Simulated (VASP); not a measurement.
Level of theory: optB88-vdW, VASP's PBE PAW potentials (set 64) (plane waves; VASP).

A VASP calculation is set up with these files.

KPOINTS:
```
Automatic mesh
0
Gamma
9 9 5
0 0 0
```

INCAR:
```
! general
SYSTEM    =  TiSe2
PREC      =  Accurate
ENCUT     =  520
LREAL     =  .FALSE.
LASPH     =  .TRUE.   ! aspherical one-centre terms

! electronic loop
EDIFF     =  1E-6   ! SCF stop (eV)
NELM      =  100
ALGO      =  Normal   ! blocked Davidson
LMAXMIX   =  4

! smearing
ISMEAR    =  1   ! Methfessel-Paxton
SIGMA     =  0.1   ! width (eV)

! functional
GGA       =  BO
LUSE_VDW  =  .TRUE.
AGGAC     =  0.0
PARAM1    =  0.1833333333
PARAM2    =  0.22

! ions
IBRION    =  2   ! conjugate gradients
NSW       =  60   ! most ionic steps
ISIF      =  3
EDIFFG    =  -0.02   ! ionic stop

! output
LWAVE     =  .FALSE.
LCHARG    =  .FALSE.
```

File POSCAR:
```
TiSe2
1
    1.7754904426    -3.0752397261     0.0000000000
    1.7754904426     3.0752397261    -0.0000000000
    0.0000000000    -0.0000000000     6.0265746841
Ti Se
1 2
Direct
  0.0000000000   0.0000000000   0.0000000000
  0.3333330000   0.6666670000   0.2562095882
  0.6666670000   0.3333330000   0.7437904118
```

POTCAR, in this order: Ti_sv Se (PBE.64 set). Program: vasp_std.

The run wrote:

OSZICAR:
```
       N       E                     dE             d eps       ncg     rms          rms(c)
DAV:   1     0.208642860565E+03    0.20864E+03   -0.11682E+04  1600   0.147E+03
DAV:   2     0.757122022163E+01   -0.20107E+03   -0.19938E+03  1704   0.370E+02
DAV:   3    -0.145424296903E+02   -0.22114E+02   -0.21699E+02  2552   0.106E+02
DAV:   4    -0.151464610182E+02   -0.60403E+00   -0.60383E+00  1952   0.185E+01
DAV:   5    -0.151745008248E+02   -0.28040E-01   -0.28037E-01  2592   0.334E+00    0.122E+01
DAV:   6    -0.141211181633E+02    0.10534E+01   -0.54078E+01  2240   0.493E+01    0.133E+01
DAV:   7    -0.124198309929E+02    0.17013E+01   -0.40164E+01  2280   0.396E+01    0.520E+00
DAV:   8    -0.120779141964E+02    0.34192E+00   -0.42799E+00  2016   0.147E+01    0.183E+00
DAV:   9    -0.120530536610E+02    0.24861E-01   -0.19497E-01  1896   0.347E+00    0.782E-01
DAV:  10    -0.120481439560E+02    0.49097E-02   -0.73186E-02  2248   0.186E+00    0.235E-01
DAV:  11    -0.120486744867E+02   -0.53053E-03   -0.11861E-02  2072   0.756E-01    0.166E-01
DAV:  12    -0.120482242636E+02    0.45022E-03   -0.22950E-03  2120   0.322E-01    0.435E-02
DAV:  13    -0.120482203773E+02    0.38863E-05   -0.44609E-05  1864   0.582E-02    0.298E-02
DAV:  14    -0.120482059175E+02    0.14460E-04   -0.10380E-04  2448   0.602E-02    0.456E-03
DAV:  15    -0.120482064346E+02   -0.51710E-06   -0.19011E-06  1096   0.133E-02
   1 F= -.12048206E+02 E0= -.12047997E+02  d E =-.120482E+02
```

**OUTCAR**
```
------------------------ aborting loop because EDIFF is reached ----------------------------------------
  FORCE on cell =-STRESS in cart. coord.  units (eV):
  Direction    XX          YY          ZZ          XY          YZ          ZX
  --------------------------------------------------------------------------------------
  Total        0.0023450      0.0023450      0.0593735      0.0000000      0.0000000      0.0000000
  in kB        0.0570895      0.0570895      1.4454582      0.0000000      0.0000000      0.0000000
  external PRESSURE =       0.5198790 kB  Pullay stress =       0.0000000 kB
  volume of cell :       65.81
      direct lattice vectors                 reciprocal lattice vectors
     1.775490443 -3.075239726  0.000000000     0.281612330 -0.162588951  0.000000000
     1.775490443  3.075239726  0.000000000     0.281612330  0.162588951  0.000000000
     0.000000000  0.000000000  6.026574684     0.000000000  0.000000000  0.165931736
  FREE ENERGIE OF THE ION-ELECTRON SYSTEM (eV)
  ---------------------------------------------------
  free  energy   TOTEN  =       -12.0482064346 eV

  energy  without entropy=      -12.0475777112  energy(sigma->0) =      -12.04799686

 reached required accuracy - stopping structural energy minimisation
```
(Selected blocks of OUTCAR.)

The compound is TiSe2 in the 1T layered structure. It was relaxed first. The start is the result of an earlier pass.
